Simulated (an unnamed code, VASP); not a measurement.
# TaSi2N4 (TaSi2N4 monolayer) in two plane-wave programs, part 2 of 2

Aim: how closely do two programs agree when they are given the same cell, functional and k mesh? The cell is taken from a series of runs on this material, whose earlier steps may have relaxed, scaled, displaced or heated it; both programs get it as it stands.

VASP 6.6.1 and the unnamed code.

So far: Starting point; the unnamed code: single point, PBE with D3(BJ).

## (3) VASP: single point, PBE with D3(BJ)

Level of this step: PBE with D3(BJ), spin-polarised from a ferromagnetic start; plane waves and PAW (N, Si, Ta_pv) (VASP).

The same cell, functional, mesh and smearing now go to VASP, with its own data sets.

Lines of VASP's logs that name or quote its potential files are left out.

The input, INCAR:

```
SYSTEM = TaSi2N4
PREC = Accurate
ENCUT = 520
EDIFF = 1E-06
NELM = 200
ISMEAR = -1
SIGMA = 0.02585
LREAL = .FALSE.
ALGO = Normal
GGA = PE
IVDW = 12
NBANDS = 31
ISPIN = 2
MAGMOM = 0.01 0.01 0.01 0.01 0 0 0.26
LASPH = .TRUE.
LMAXMIX = 4
LORBIT = 11
LWAVE = .FALSE.
LCHARG = .FALSE.
ISIF = 2
LDIPOL = .TRUE.
IDIPOL = 3
DIPOL = 0.5 0.5 0.5
LVHAR = .TRUE.
GGA_COMPAT = .FALSE.
NELMDL = -8
KPAR = 2
```

The input, POSCAR:

```
TaSi2N4
1.0
    2.9505611541      0.0000000000      0.0000000000
   -1.4752805770      2.5552609149      0.0000000000
    0.0000000000      0.0000000000     25.0215092713
N Si Ta
4 2 1
Direct
    0.0000000000      0.0000000000      0.3596905328
    0.3333333333      0.6666666667      0.4497493179
    0.3333333333      0.6666666667      0.5502506821
    0.0000000000      0.0000000000      0.6403094672
    0.3333333333      0.6666666667      0.3798375388
    0.3333333333      0.6666666667      0.6201624612
    0.0000000000      0.0000000000      0.5000000000
```

The input, KPOINTS:

```
Automatic mesh
0
Gamma
18 18 1
0 0 0
```

Potentials, in the order of the species: N, Si and Ta_pv (PBE family, release 64).

Launch:

```
$ mpirun -np 2 vasp_std
```

Numbers of over 12 decimals in the logs are rounded to 6 here.

Output:

```text
[banner, memory and clock lines left out]
running    2 mpi-ranks, on    1 nodes
 distrk:  each k-point on    1 cores,    2 groups
 distr:  one band on    1 cores,    1 groups

 POSCAR found type information on POSCAR N SiTa
 POSCAR found :  3 types and       7 ions
 LDA part: xc-table for (Slater+PW92), standard interpolation
 POSCAR, INCAR and KPOINTS ok, starting setup
 FFT: planning ... GRIDC
 FFT: planning ... GRID_SOFT
 FFT: planning ... GRID
 WAVECAR not read
 entering main loop
       N       E                     dE             d eps       ncg     rms          rms(c)
DAV:   1     0.269666744351E+03    0.26967E+03   -0.18646E+04  5148   0.105E+03
DAV:   2    -0.433879926970E+02   -0.31305E+03   -0.30329E+03  5993   0.271E+02
DAV:   3    -0.715840176987E+02   -0.28196E+02   -0.27857E+02  5634   0.805E+01
DAV:   4    -0.723357969656E+02   -0.75178E+00   -0.74931E+00  6324   0.154E+01
DAV:   5    -0.723504658899E+02   -0.14669E-01   -0.14665E-01  6084   0.200E+00
DAV:   6    -0.723509522077E+02   -0.48632E-03   -0.48630E-03  6249   0.372E-01
DAV:   7    -0.723509726640E+02   -0.20456E-04   -0.20456E-04  6170   0.695E-02
DAV:   8    -0.723509734582E+02   -0.79421E-06   -0.79404E-06  6248   0.139E-02    0.327E+01
DAV:   9    -0.629863343467E+02    0.93646E+01   -0.34121E+01  5691   0.316E+01    0.129E+01
DAV:  10    -0.628736421692E+02    0.11269E+00   -0.24442E+00  5992   0.899E+00    0.785E+00
DAV:  11    -0.627979990628E+02    0.75643E-01   -0.20448E-01  6121   0.357E+00    0.111E+00
DAV:  12    -0.627968838378E+02    0.11152E-02   -0.41595E-02  5646   0.126E+00    0.770E-01
DAV:  13    -0.627930857165E+02    0.37981E-02   -0.32831E-03  6044   0.328E-01    0.542E-01
DAV:  14    -0.627794099661E+02    0.13676E-01   -0.23491E-03  5426   0.237E-01    0.204E-01
[...]
DAV:  37    -0.628051172959E+02   -0.68401E-05   -0.11699E-06  5002   0.517E-03    0.452E-03
DAV:  38    -0.628051291000E+02   -0.11804E-04   -0.19779E-07  4409   0.207E-03    0.463E-03
DAV:  39    -0.628052010916E+02   -0.71992E-04   -0.59682E-06  5428   0.108E-02    0.330E-03
DAV:  40    -0.628052533275E+02   -0.52236E-04   -0.18468E-06  5138   0.574E-03    0.320E-03
DAV:  41    -0.628052720837E+02   -0.18756E-04   -0.14252E-07  4272   0.207E-03    0.159E-03
DAV:  42    -0.628052765138E+02   -0.44301E-05   -0.35213E-08  4317   0.104E-03    0.876E-04
DAV:  43    -0.628052777934E+02   -0.12796E-05   -0.16523E-08  4316   0.623E-04    0.453E-04
DAV:  44    -0.628052786963E+02   -0.90287E-06   -0.13512E-08  4230   0.466E-04
   1 F= -.64608427E+02 E0= -.64605402E+02  d E =-.605006E-02  mag=     0.7422
```

OUTCAR, selected parts (step 3):

```text
ion  position               nearest neighbor table
   1  0.000  0.000  0.360-   5 1.78   5 1.78   5 1.78
   2  0.333  0.667  0.450-   5 1.75   7 2.12   7 2.12   7 2.12
   3  0.333  0.667  0.550-   6 1.75   7 2.12   7 2.12   7 2.12
   4  0.000  0.000  0.640-   6 1.78   6 1.78   6 1.78
   5  0.333  0.667  0.380-   2 1.75   1 1.78   1 1.78   1 1.78
   6  0.333  0.667  0.620-   3 1.75   4 1.78   4 1.78   4 1.78
   7  0.000  0.000  0.500-   2 2.12   3 2.12   2 2.12   3 2.12   2 2.12   3 2.12

  LATTYP: Found a hexagonal cell.
 ALAT       =     2.9505611541
 C/A-ratio  =     8.4802544209

 Subroutine GETGRP returns: Found 12 space group operations
 (whereof 12 operations were pure point group operations)

The static configuration has the point symmetry D_3h.

 Found     37 irreducible k-points:

   k-points           NKPTS =     37   k-points in BZ     NKDIM =     37   number of bands    NBANDS=     31

   dimension x,y,z NGX =    24 NGY =   24 NGZ =  192
   dimension x,y,z NGXF=    48 NGYF=   48 NGZF=  384

   ENCUT  =  520.0 eV  38.22 Ry    6.18 a.u.   5.49  5.49 46.52*2*pi/ulx,y,z

   NELECT =      39.0000    total number of electrons

 k-points in reciprocal lattice and weights: Automatic mesh
   0.00000000  0.00000000  0.00000000       0.003
   0.05555556 -0.00000000  0.00000000       0.019
   0.11111111 -0.00000000  0.00000000       0.019
   0.16666667 -0.00000000  0.00000000       0.019
   0.22222222 -0.00000000  0.00000000       0.019
   0.27777778 -0.00000000  0.00000000       0.019
   0.33333333 -0.00000000  0.00000000       0.019
   0.38888889 -0.00000000  0.00000000       0.019
   0.44444444 -0.00000000  0.00000000       0.019
[...]
0.33333333  0.27777778  0.00000000       0.037
   0.33333333  0.33333333  0.00000000       0.006

 dipolmoment           0.000000      0.000000      0.000000 electrons x Angstroem

 average (electrostatic) potential at core
       1 -69.1800       2 -68.6447       3 -68.6447       4 -69.1800       5 -90.6605
       6 -90.6605       7 -43.0782

 E-fermi :  -0.3085

 spin component 1
 k-point     1 :       0.0000    0.0000    0.0000
  band No.  band energies     occupation
    ...
     15      -3.9458      1.00000
     16      -3.9458      1.00000
     17      -2.6361      1.00000
     18      -2.5474      1.00000
     19      -2.5474      1.00000
     20       0.1929      0.00000
     21       3.2951      0.00000
     22       3.2951      0.00000
     23       3.3098      0.00000
     24       3.3174      0.00000
    ...

 k-point     2 :       0.0556   -0.0000    0.0000
  band No.  band energies     occupation
    ...
     15      -4.0357      1.00000
     16      -3.9072      1.00000
     17      -2.7381      1.00000
     18      -2.6093      1.00000
     19      -2.4627      1.00000
     20       0.1742      0.00000
     21       2.9648      0.00000
     22       3.3063      0.00000
     23       3.3739      0.00000
     24       3.7326      0.00000
    ...

 k-point     3 :       0.1111   -0.0000    0.0000
  band No.  band energies     occupation
    ...
     15      -3.8919      1.00000
     16      -3.7654      1.00000
     17      -2.8915      1.00000
     18      -2.7796      1.00000
     19      -2.4257      1.00000
     20       0.0307      0.00000
     21       2.8202      0.00000
     22       3.3441      0.00000
     23       3.4564      0.00000
     24       4.2103      0.00000
    ...

 k-point     4 :       0.1667   -0.0000    0.0000
  band No.  band energies     occupation
    ...
     15      -3.7177      1.00000
     16      -3.5197      1.00000
     17      -3.0884      1.00000
     18      -3.0211      1.00000
     19      -2.4821      1.00000
     20      -0.2848      0.28584
     21       2.8444      0.00000
     22       3.4245      0.00000
     23       3.5003      0.00000
     24       4.6520      0.00000
    ...

 k-point     5 :       0.2222   -0.0000    0.0000
  band No.  band energies     occupation
    ...
     16      -3.3351      1.00000
     17      -3.2914      1.00000
     18      -3.2128      1.00000
     19      -2.5710      1.00000
     20      -0.6517      1.00000
     21       2.8806      0.00000
     22       3.4683      0.00000
     23       3.5756      0.00000
     24       4.7984      0.00000
     25       4.9931      0.00000
    ...

 k-point     6 :       0.2778   -0.0000    0.0000
  band No.  band energies     occupation
    ...
     16      -3.5543      1.00000
     17      -3.3741      1.00000
     18      -2.8968      1.00000
     19      -2.6392      1.00000
     20      -0.9246      1.00000
     21       2.8082      0.00000
     22       3.2760      0.00000
     23       3.8258      0.00000
     24       4.6038      0.00000
     25       5.0563      0.00000
    ...

 Edisp (eV)   -1.80315

  Total       0.08271     0.08271     0.06465     0.00000     0.00000     0.00000
  in kB       0.70248     0.70248     0.54910     0.00000     0.00000     0.00000
  external pressure =        0.65 kB  Pullay stress =        0.00 kB

  energy-cutoff  :      520.00
  volume of cell :      188.65
      direct lattice vectors                 reciprocal lattice vectors
     2.950561154  0.000000000  0.000000000     0.338918581  0.195674734  0.000000000
    -1.475280577  2.555260915  0.000000000     0.000000000  0.391349468  0.000000000
     0.000000000  0.000000000 25.021509271     0.000000000  0.000000000  0.039965615

 POSITION                                       TOTAL-FORCE (eV/Angst)
 -----------------------------------------------------------------------------------
      0.00000      0.00000      9.00000         0.000000      0.000000      0.016914
     -0.00000      1.70351     11.25341        -0.000000     -0.000000     -0.078381
     -0.00000      1.70351     13.76810        -0.000000     -0.000000      0.078381
      0.00000      0.00000     16.02151         0.000000      0.000000     -0.016914
     -0.00000      1.70351      9.50411        -0.000000     -0.000000     -0.009675
     -0.00000      1.70351     15.51740        -0.000000      0.000000      0.009675
      0.00000      0.00000     12.51075         0.000000      0.000000      0.000000
 -----------------------------------------------------------------------------------
    total drift:                                0.000000     -0.000000     -0.000000

  FREE ENERGIE OF THE ION-ELECTRON SYSTEM (eV)
  ---------------------------------------------------
  free  energy   TOTEN  =       -64.6084274145 eV

  energy  without entropy=      -64.6023773505  energy(sigma->0) =      -64.60540238

 vacuum level on the upper side and lower side of the slab         4.990         4.990

 total charge
# of ion       s       p       d       tot
------------------------------------------
    1        1.221   2.647   0.000   3.868
    2        1.240   2.614   0.000   3.854
    3        1.240   2.614   0.000   3.854
    4        1.221   2.647   0.000   3.868
    5        0.671   0.936   0.000   1.607
    6        0.671   0.936   0.000   1.607
    7        0.333   6.319   2.394   9.047
--------------------------------------------------
tot          6.596  18.714   2.394  27.705

 magnetization (x)
# of ion       s       p       d       tot
------------------------------------------
    1        0.000   0.008   0.000   0.008
    2       -0.001   0.010   0.000   0.010
    3       -0.001   0.010   0.000   0.010
    4        0.000   0.008   0.000   0.008
    5        0.002   0.004   0.000   0.006
    6        0.002   0.004   0.000   0.006
    7        0.006   0.026   0.437   0.469
--------------------------------------------------
tot          0.008   0.070   0.437   0.516

[... 6 further parts left out ...]
```

## (4) Differences

Known differences besides the potentials themselves: VASP starts from the moments at which the unnamed code ended; the data sets hold 41 valence electrons in the unnamed code (on its default PAW (the set named soft_2) files) and 39 in VASP; the cutoff is 420 eV in the unnamed code and 520 eV in VASP; site moments are counted in spheres of each program's own size. Total energies have different zeros and are not compared.

Compared:

```tsv
quantity	unnamed code	VASP	difference
total moment (μB)	0.76	0.74	+0.02
moment on Ta7 (μB)	0.26	0.47	-0.21
work function, lower of the two faces (eV)	5.28	5.30	-0.02
work function, higher of the two faces (eV)	5.28	5.30	-0.02
```

Where the cell holds vacuum, a pressure given here is an average over it and none of the material. The total moments and the pattern agree; the site moments differ because the programs count them in spheres of different size.

## (5) Results

- difference in work function, lower of the two faces (single point, PBE with D3(BJ)): -0.018 eV

The difference in work function, lower of the two faces is -0.018 eV (single point, PBE with D3(BJ)). The data sets hold unlike numbers of valence electrons (41 in the unnamed code and 39 in VASP), so part of the differences may come from the potentials. Such differences can come from data sets, numerical settings and the points named under the comparisons, not from the functional's error against experiment.

[Lines on the potential files, build, host, timing and source positions are cut from VASP's logs without a mark.]

[Logs are printed without paths, hosts, clocks, repeated set-up lines and the standing remarks that a program may print on its own settings, such as how far it seeks lower states.]

[Hosts, paths, dates, database ids (printed as entryN), source tags and the programs' standing remarks are cut or masked in the printed files.]

[VASP runs that did not converge can be left out without a line of their own.]
